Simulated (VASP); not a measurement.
These are RPBE GGA, VASP's PBE PAW potentials (set 64) (plane waves; VASP 6.6.1) values and carry that method's errors.

A VASP calculation is set up with these files.

File POSCAR:
```
Sb
1.0
  4.1243228944  -2.2057842714   0.0244166881
  4.1243228944   2.2057842714   0.0244166881
  2.9231458992   0.0000000000   3.6512101961
Sb
2
Cartesian
  2.5815869618   0.0000000000   0.8550091616
  8.5902047262  -0.0000000000   2.8450344107
```

**INCAR**
```
SYSTEM = Sb
PREC = Accurate
ENCUT = 520
EDIFF = 1E-7
NELM = 100
ALGO = Normal
LREAL = .FALSE.
LASPH = .TRUE.
ISMEAR = 0
SIGMA = 0.05
GGA = RP
LMAXMIX = 4
LWAVE = .FALSE.
LCHARG = .FALSE.
LORBIT = 11
ICHARG = 11
```

KPOINTS:
```
k-points along high-symmetry lines
12
Line-mode
Reciprocal
  0.000000   0.000000   0.000000 ! GAMMA
 -0.500000  -0.500000  -0.500000 ! T

 -0.500000  -0.500000  -0.500000 ! T
 -0.239794  -0.760206  -0.500000 ! H_2

  0.239793  -0.500000  -0.239793 ! H_0
 -0.000000  -0.500000  -0.000000 ! L

 -0.000000  -0.500000  -0.000000 ! L
  0.000000   0.000000   0.000000 ! GAMMA

  0.000000   0.000000   0.000000 ! GAMMA
  0.369897  -0.369897   0.000000 ! S_0

 -0.000000  -0.630103  -0.369897 ! S_2
  0.000000  -0.500000  -0.500000 ! F

  0.000000  -0.500000  -0.500000 ! F
  0.000000   0.000000   0.000000 ! GAMMA
```

POTCAR, in this order: Sb (PBE.64 set). Program: vasp_std. Read from the step before: CHGCAR.

The resulting files:

OUTCAR:
```
 ion  position               nearest neighbor table
   1  0.231  0.231  0.231-   2 2.96   2 2.96   2 2.96   2 3.50   2 3.50   2 3.50
   2  0.769  0.769  0.769-   1 2.96   1 2.96   1 2.96   1 3.50   1 3.50   1 3.50
  LATTYP: Found a trigonal (rhomboedric) cell.
 ALAT       =     4.6771914397
 COS(alpha) =     0.5551783717
 Subroutine PRICEL returns:
 Original cell was already a primitive cell.
 Subroutine GETGRP returns: Found 12 space group operations
The static configuration has the point symmetry D_3d.
The dynamic configuration has the point symmetry D_3d.
 Subroutine INISYM returns: Found 12 space group operations
   k-points           NKPTS =     84   k-points in BZ     NKDIM =     84   number of bands    NBANDS=      9
   number of dos      NEDOS =    301   number of ions     NIONS =      2
   total plane-waves  NPLWV =  46656
   dimension x,y,z NGX =    36 NGY =   36 NGZ =   36
   dimension x,y,z NGXF=    72 NGYF=   72 NGZF=   72
   ions per type =               2
   PREC   = accura    normal or accurate (medium, high low for compatibility)
   ISTART =      0    job   : 0-new  1-cont  2-samecut
   ICHARG =     11    charge: 1-file 2-atom 10-const
   ISPIN  =      1    spin polarized calculation?
   LNONCOLLINEAR =      F non collinear calculations
   LSORBIT =      F    spin-orbit coupling
   INIWAV =      1    electr: 0-lowe 1-rand  2-diag
...
```

### OSZICAR
```
       N       E                     dE             d eps       ncg     rms          rms(c)
DAV:   1     0.432855578753E+02    0.43286E+02   -0.36357E+03  1512   0.857E+02
DAV:   2    -0.405875082841E+01   -0.47344E+02   -0.46280E+02  2166   0.123E+02
DAV:   3    -0.580398568310E+01   -0.17452E+01   -0.17021E+01  1916   0.288E+01
DAV:   4    -0.581855985660E+01   -0.14574E-01   -0.14572E-01  1915   0.305E+00
DAV:   5    -0.581868198469E+01   -0.12213E-03   -0.12212E-03  1775   0.281E-01
DAV:   6    -0.581868438187E+01   -0.23972E-05   -0.23973E-05  1840   0.332E-02
DAV:   7    -0.581868445244E+01   -0.70569E-07   -0.70605E-07  1823   0.470E-03
   1 F= -.58186845E+01 E0= -.58182703E+01  d E =-.828256E-03
```

### OUTCAR
```
 val. band max:        6.1164141996   @ k =   0.0000  -0.5000   0.0000

 cond. band min:       6.1569033275   @ k =  -0.4290  -0.5710  -0.5000



 k-point     1 :       0.0000    0.0000    0.0000
  band No.  band energies     occupation
      1      -5.7811      2.00000
      2       1.1256      2.00000
      3       4.4339      2.00000
      4       4.6741      2.00000
      5       4.6741      2.00000
      6       8.1143      0.00000
      7       8.8035      0.00000
      8       8.8035      0.00000
      9      11.6044      0.00000

 k-point     2 :      -0.0455   -0.0455   -0.0455
  band No.  band energies     occupation
      1      -5.7652      2.00000
      2       1.0374      2.00000
      3       4.4957      2.00000
      4       4.6781      2.00000
      5       4.6781      2.00000
      6       8.1061      0.00000
      7       8.7469      0.00000
      8       8.7469      0.00000
      9      11.6421      0.00000

 k-point     3 :      -0.0909   -0.0909   -0.0909
  band No.  band energies     occupation
      1      -5.7179      2.00000
      2       0.7964      2.00000
      3       4.6567      2.00000
      4       4.6906      2.00000
      5       4.6906      2.00000
      6       8.0818      0.00000
      7       8.5889      0.00000
      8       8.5889      0.00000
      9      11.5158      0.00000

 k-point     4 :      -0.1364   -0.1364   -0.1364
  band No.  band energies     occupation
      1      -5.6401      2.00000
      2       0.4524      2.00000
      3       4.7119      2.00000
      4       4.7119      2.00000
      5       4.8664      2.00000
      6       8.0411      0.00000
      7       8.3584      0.00000
      8       8.3584      0.00000
      9      11.3694      0.00000

 k-point     5 :      -0.1818   -0.1818   -0.1818
  band No.  band energies     occupation
      1      -5.5332      2.00000
      2       0.0514      2.00000
      3       4.7425      2.00000
      4       4.7425      2.00000
...
```

The density is held fixed in this step, so its total energy and stress have no physical meaning. Unless said otherwise, spin-orbit coupling is left out, though it shifts the bands of the heavy elements here.

The material is Sb in the a7 structure. It comes out metallic, with no gap: the "val. band max" and "cond. band min" lines of the log must not be read as the edges of a band gap. It was relaxed first, which changed the volume by +9 %.
